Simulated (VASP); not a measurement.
# SrZr2CuO6 (a cell with a defect) in VASP: single point with PBEsol

Aim: the single point of SrZr2CuO6 (a cell with a defect) with PBEsol.

Program: VASP 6.6.1. These are calculated values, not measurements. Logs are shortened: lines on timing, memory, paths and dates and some standing lists are left out, and cuts for length are marked.

**1. The cell of the first run**

The cell holds a defect, 10 atoms: a = 8.260 Å, b = 4.130 Å, c = 4.130 Å, α = 90.00°, β = 90.00°, γ = 90.00°.

**2. Single point, PBEsol**

File INCAR:

```
SYSTEM = SrZr2CuO6
ALGO = Normal
EDIFF = 1E-6
ENCUT = 520
GGA = PS
GGA_COMPAT = .FALSE.
ISIF = 2
ISMEAR = -1
LASPH = .TRUE.
LCHARG = .FALSE.
LREAL = .FALSE.
LWAVE = .FALSE.
NBANDS = 52
NELECT = 82.0
NELM = 120
PREC = Accurate
SIGMA = 0.05
```

File KPOINTS:

```
k-points
0
G
  2 2 2
  0 0 0
```

File POSCAR:

```
SrZr2CuO6
1.0
    8.2600000000      0.0000000000      0.0000000000
    0.0000000000      4.1300000000      0.0000000000
    0.0000000000      0.0000000000      4.1300000000
Sr Cu Zr O
1 1 2 6
Direct
    0.0001690000      0.0389950000      0.0026990000
    0.4953000000      0.9854150000      0.9862120000
    0.2537450000      0.4864530000      0.5041350000
    0.7482140000      0.5105350000      0.5031590000
    0.2399180000      0.5394790000      0.0020920000
    0.7522760000      0.5184250000      0.9945100000
    0.0160700000      0.4948370000      0.5303420000
    0.5061960000      0.4983130000      0.5328180000
    0.2645670000      0.0058410000      0.4971820000
    0.7603750000      0.9882120000      0.5048480000
```

Potentials or basis: VASP PAW PBE potentials, release 64 (Sr_sv, Cu, Zr_sv, O).

On the command line:

```console
$ cat potpaw_PBE.64/Sr_sv/POTCAR potpaw_PBE.64/Cu/POTCAR potpaw_PBE.64/Zr_sv/POTCAR potpaw_PBE.64/O/POTCAR > POTCAR
$ mpirun -np 1 vasp_std > vasp.out
```

OUTCAR:

```text
SYSTEM = SrZr2CuO6
   EDIFF = 1E-6
   ENCUT = 520
   GGA = PS
   ISIF = 2
   ISMEAR = -1
   LASPH = .TRUE.
   LREAL = .FALSE.
   NELECT = 82.0
   NELM = 120
   PREC = Accurate

 ion  position               nearest neighbor table
   1  0.000  0.039  0.003-   7 2.71   6 2.85   5 2.86   5 2.86  10 2.86  10 2.88   7 2.88   6 2.97
                             7 2.98   9 2.99   9 3.02   7 3.13   3 3.47   3 3.48   4 3.52   4 3.52
   2  0.495  0.985  0.986-
   3  0.254  0.486  0.504-   7 1.97   9 1.99   5 2.07   5 2.09   8 2.09   9 2.15   1 3.47   1 3.48
                             1 3.72   1 3.73
   4  0.748  0.511  0.503-  10 1.98   8 2.00   6 2.03   6 2.10  10 2.16   7 2.22   1 3.52   1 3.52
                             1 3.65   1 3.66
   5  0.240  0.539  0.002-   3 2.07   3 2.09   1 2.86   1 2.86
   6  0.752  0.518  0.995-   4 2.03   4 2.10   1 2.85   1 2.97
   7  0.016  0.495  0.530-   3 1.97   4 2.22   1 2.71   1 2.88   1 2.98   1 3.13
   8  0.506  0.498  0.533-   4 2.00   3 2.09
   9  0.265  0.006  0.497-   3 1.99   3 2.15   1 2.99   1 3.02
  10  0.760  0.988  0.505-   4 1.98   4 2.16   1 2.86   1 2.88

  LATTYP: Found a simple tetragonal cell.
 ALAT       =     4.1300000000
 C/A-ratio  =     2.0000000000

  Lattice vectors:

 A1 = (   0.0000000000,   4.1300000000,   0.0000000000)
 A2 = (   0.0000000000,   0.0000000000,   4.1300000000)
 A3 = (   8.2600000000,   0.0000000000,   0.0000000000)

Analysis of symmetry for initial positions (statically):
=====================================================================
 Subroutine PRICEL returns:
 Original cell was already a primitive cell.

 Routine SETGRP: Setting up the symmetry group for a
 simple tetragonal supercell.

 Subroutine GETGRP returns: Found  1 space group operations
 (whereof  1 operations were pure point group operations)
 out of a pool of 16 trial point group operations.

The static configuration has the point symmetry C_1 .

Analysis of symmetry for dynamics (positions and initial velocities):
=====================================================================
 Subroutine PRICEL returns:
 Original cell was already a primitive cell.

 Routine SETGRP: Setting up the symmetry group for a
 simple tetragonal supercell.

 Subroutine GETGRP returns: Found  1 space group operations
 (whereof  1 operations were pure point group operations)
 out of a pool of 16 trial point group operations.

The dynamic configuration has the point symmetry C_1 .

 Subroutine INISYM returns: Found  1 space group operations
 (whereof  1 operations are pure point group operations),
 and found     1 'primitive' translations

----------------------------------------------------------------------------------------

                                     Primitive cell

  volume of cell :     140.8900

  direct lattice vectors                    reciprocal lattice vectors
     8.260000000  0.000000000  0.000000000     0.121065375  0.000000000  0.000000000
     0.000000000  4.130000000  0.000000000     0.000000000  0.242130751  0.000000000
     0.000000000  0.000000000  4.130000000     0.000000000  0.000000000  0.242130751

  length of vectors
     8.260000000  4.130000000  4.130000000     0.121065375  0.242130751  0.242130751

  position of ions in fractional coordinates (direct lattice)
     0.000169000  0.038995000  0.002699000
     0.495300000  0.985415000  0.986212000
     0.253745000  0.486453000  0.504135000
     0.748214000  0.510535000  0.503159000
     0.239918000  0.539479000  0.002092000
     0.752276000  0.518425000  0.994510000
     0.016070000  0.494837000  0.530342000
     0.506196000  0.498313000  0.532818000
     0.264567000  0.005841000  0.497182000
     0.760375000  0.988212000  0.504848000

  ion indices of the primitive-cell ions
   primitive index   ion index
                 1           1
                 2           2
                 3           3
                 4           4
                 5           5
                 6           6
                 7           7
                 8           8
                 9           9
                10          10

----------------------------------------------------------------------------------------

 KPOINTS: k-points

Automatic generation of k-mesh.
 Grid dimensions read from file:
 generate k-points for:    2    2    2

 Generating k-lattice:

  Cartesian coordinates                     Fractional coordinates (reciprocal lattice)
     0.060532688  0.000000000  0.000000000     0.500000000  0.000000000  0.000000000
     0.000000000  0.121065375  0.000000000     0.000000000  0.500000000  0.000000000
     0.000000000  0.000000000  0.121065375     0.000000000  0.000000000  0.500000000

  Length of vectors
     0.060532688  0.121065375  0.121065375

  Shift w.r.t. Gamma in fractional coordinates (k-lattice)
     0.000000000  0.000000000  0.000000000

 Subroutine IBZKPT returns following result:
 ===========================================

 Found      8 irreducible k-points:

 Following reciprocal coordinates:
            Coordinates               Weight
  0.000000  0.000000  0.000000      1.000000
  0.500000  0.000000  0.000000      1.000000
  0.000000  0.500000  0.000000      1.000000
  0.000000  0.000000  0.500000      1.000000
  0.500000  0.500000  0.000000      1.000000
  0.500000  0.000000  0.500000      1.000000
  0.000000  0.500000  0.500000      1.000000
  0.500000  0.500000  0.500000      1.000000
   k-points           NKPTS =      8   k-points in BZ     NKDIM =      8   number of bands    NBANDS=     52
   number of dos      NEDOS =    301   number of ions     NIONS =     10
   total plane-waves  NPLWV =  65536
   dimension x,y,z NGX =    64 NGY =   32 NGZ =   32
   dimension x,y,z NGXF=   128 NGYF=   64 NGZF=   64
   ions per type =               1   1   2   6
   NGX,Y,Z   is equivalent  to a cutoff of  12.88, 12.88, 12.88 a.u.
   NGXF,Y,Z  is equivalent  to a cutoff of  25.76, 25.76, 25.76 a.u.
 SYSTEM =  SrZr2CuO6
   PREC   = accura    normal or accurate (medium, high low for compatibility)
   ISTART =      0    job   : 0-new  1-cont  2-samecut
   ICHARG =      2    charge: 1-file 2-atom 10-const
   ISPIN  =      1    spin polarized calculation?
   LNONCOLLINEAR =      F non collinear calculations
   LSORBIT =      F    spin-orbit coupling
   LASPH  =      T    aspherical Exc in radial PAW
   ENCUT  =  520.0 eV  38.22 Ry    6.18 a.u.  15.36  7.68  7.68*2*pi/ulx,y,z
   NELM   =    120;   NELMIN=  2; NELMDL= -5     # of ELM steps
   EDIFF  = 0.1E-05   stopping-criterion for ELM
   LREAL  =      F    real-space projection
   EDIFFG = 0.1E-04   stopping-criterion for IOM
   NSW    =      0    number of steps for IOM
   IBRION =     -1    ionic relax: 0-MD 1-quasi-New 2-CG
   NFREE  =      0    steps in history (QN), initial steepest desc. (CG)
   ISIF   =      2    stress and relaxation
   ISYM   =      2    0-nonsym 1-usesym 2-fastsym
   POTIM  = 0.5000    time-step for ionic-motion
   TEBEG  =    0.0;   TEEND  =   0.0 temperature during run
   PSTRESS=    0.0 pullay stress
   NELECT =      82.0000    total number of electrons
   NUPDOWN=      -1.0000    fix difference up-down
   EMIN   =  10.00;   EMAX   =-10.00  energy-range for DOS
   EFERMI =   0.00;   METHOD = LEGACY
   ISMEAR =    -1;   SIGMA  =   0.05  broadening in eV -4-tet -1-fermi 0-gaus
   EFERMI_NEDOS =   21; number of points for ismear=-14 and -15
   IALGO  =     38    algorithm
   IMIX   =      4    mixing-type and parameters
     AMIX     =   0.40;   BMIX     =  1.00
     AMIX_MAG =   1.60;   BMIX_MAG =  1.00
  volume/ion in A,a.u.               =      14.09        95.08
  Fermi-wavevector in a.u.,A,eV,Ry     =   1.366845  2.582963 25.419307  1.868266
  Thomas-Fermi vector in A             =   2.492950
   LORBIT       =      0    0 simple, 1 ext, 2 COOP (PROOUT), +10 PAW based schemes
   GGA     = PS    functional components
   LHFCALC =     F    Hartree Fock is set to
   AEXX    =    0.0000 exact exchange contribution
   IVDW    =     0    specifies the selected vdW correction
   LEPSILON=     F    determine dielectric tensor
   LRPA    =     F    only Hartree local field effects (RPA)
 non-spin polarized calculation
  energy-cutoff  :      520.00
  volume of cell :      140.89
 maximum number of plane-waves:      3828
 NGX is ok and might be reduce to    64
   NGX = 31   NGY = 15   NGZ = 15

 number of electron      82.0000001 magnetization

 Free energy of the ion-electron system (eV)
  ---------------------------------------------------
  ext. energy  EPLUGINS =         0.00000000
  ---------------------------------------------------
  free energy    TOTEN  =       -75.62188182 eV

  energy without entropy =      -75.62183327  energy(sigma->0) =      -75.62185754

 E-fermi :   4.6989     XC(G=0): -10.8134

 val. band max:        4.2028399583   @ k =   0.0000   0.0000   0.5000
 cond. band min:       5.1293857106   @ k =   0.0000   0.0000   0.0000
 fundamental gap:      0.9265457523
 Fermi energy:         4.6989275754

 k-point     1 :       0.0000    0.0000    0.0000
  band No.  band energies     occupation
      1     -43.7365      2.00000
      2     -43.4511      2.00000
      3     -30.5271      2.00000
      4     -22.1850      2.00000
      5     -22.0181      2.00000
      6     -21.9706      2.00000
[... 44 lines left out ...]
     51       9.5554      0.00000
     52      10.1195      0.00000

 k-point     2 :       0.5000    0.0000    0.0000
  band No.  band energies     occupation
      1     -43.7365      2.00000
      2     -43.4511      2.00000
      3     -30.5271      2.00000
      4     -22.0852      2.00000
      5     -22.0186      2.00000
      6     -21.9913      2.00000
[... 44 lines left out ...]
     51       8.7733      0.00000
     52      10.5702      0.00000
[... 273 lines left out ...]
     51      10.6677      0.00000
     52      10.8576      0.00000

 k-point     8 :       0.5000    0.5000    0.5000
  band No.  band energies     occupation
      1     -43.7281      2.00000
      2     -43.4427      2.00000
      3     -30.5084      2.00000
      4     -22.2950      2.00000
      5     -22.2507      2.00000
      6     -22.0681      2.00000
[... 44 lines left out ...]
     51      10.6426      0.00000
     52      10.8990      0.00000

------------------------ aborting loop because EDIFF is reached ----------------------------------------

  FORCE on cell =-STRESS in cart. coord.  units (eV):
  Direction    XX          YY          ZZ          XY          YZ          ZX
  --------------------------------------------------------------------------------------
  -------------------------------------------------------------------------------------
  Total        6.9524986      8.6071134      6.5956914      0.3688749      0.1029789      0.2138727
  in kB       79.0626460     97.8786466     75.0050945      4.1947833      1.1710583      2.4321247
  external PRESSURE =      83.9821290 kB  Pullay stress =       0.0000000 kB

 VOLUME and BASIS-vectors are now :
 -----------------------------------------------------------------------------
  energy-cutoff  :      520.00
  volume of cell :      140.89
      direct lattice vectors                 reciprocal lattice vectors
     8.260000000  0.000000000  0.000000000     0.121065375  0.000000000  0.000000000
     0.000000000  4.130000000  0.000000000     0.000000000  0.242130751  0.000000000
     0.000000000  0.000000000  4.130000000     0.000000000  0.000000000  0.242130751

 POSITION                                       TOTAL-FORCE (eV/Angst)
 -----------------------------------------------------------------------------------
      0.00140      0.16105      0.01115         0.094373     -0.374684     -0.131015
      4.09118      4.06976      4.07306        -0.225026     -0.225541     -0.286192
      2.09593      2.00905      2.08208         2.596871      0.294188     -0.154075
      6.18025      2.10851      2.07805        -2.104991     -0.640771     -0.292563
      1.98172      2.22805      0.00864        -0.730043      0.408198      0.450483
      6.21380      2.14110      4.10733         1.283401     -0.276118      0.977704
      0.13274      2.04368      2.19031        -2.460887     -0.342715     -0.217996
      4.18118      2.05803      2.20054         0.250401     -0.043701      0.059511
      2.18532      0.02412      2.05336        -0.262929     -0.225761     -0.182192
      6.28070      4.08132      2.08502         1.558831      1.426905     -0.223664
 -----------------------------------------------------------------------------------
    total drift:                                0.000453     -0.000657      0.000031

  FREE ENERGIE OF THE ION-ELECTRON SYSTEM (eV)
  ---------------------------------------------------
  free  energy   TOTEN  =       -75.6218818166 eV

  energy  without entropy=      -75.6218332711  energy(sigma->0) =      -75.62185754
```

Run time: 89 s. Hardware: 1 thread of Intel Xeon 8481C, shared host; peak memory 0.27 GiB.

Results:

```yaml
Free_energy: -75.6219 eV
Largest_force: 2.618 eV/Å
```

Forces in eV/Å, atoms in the order of the input:
```
Sr   0.094 -0.375 -0.131
Cu  -0.225 -0.226 -0.286
Zr   2.597  0.294 -0.154
Zr  -2.105 -0.641 -0.293
O   -0.730  0.408  0.450
O    1.283 -0.276  0.978
O   -2.461 -0.343 -0.218
O    0.250 -0.044  0.060
O   -0.263 -0.226 -0.182
O    1.559  1.427 -0.224
```

Caveat: the k points lie up to 0.76 Å⁻¹ apart; the cell carries a net charge on a neutralising background, which shifts energy and pressure; the cell is charged against a uniform background, so pressure and absolute levels hang on convention; the PAW data sets were made with another functional, which shifts forces and pressure a little.
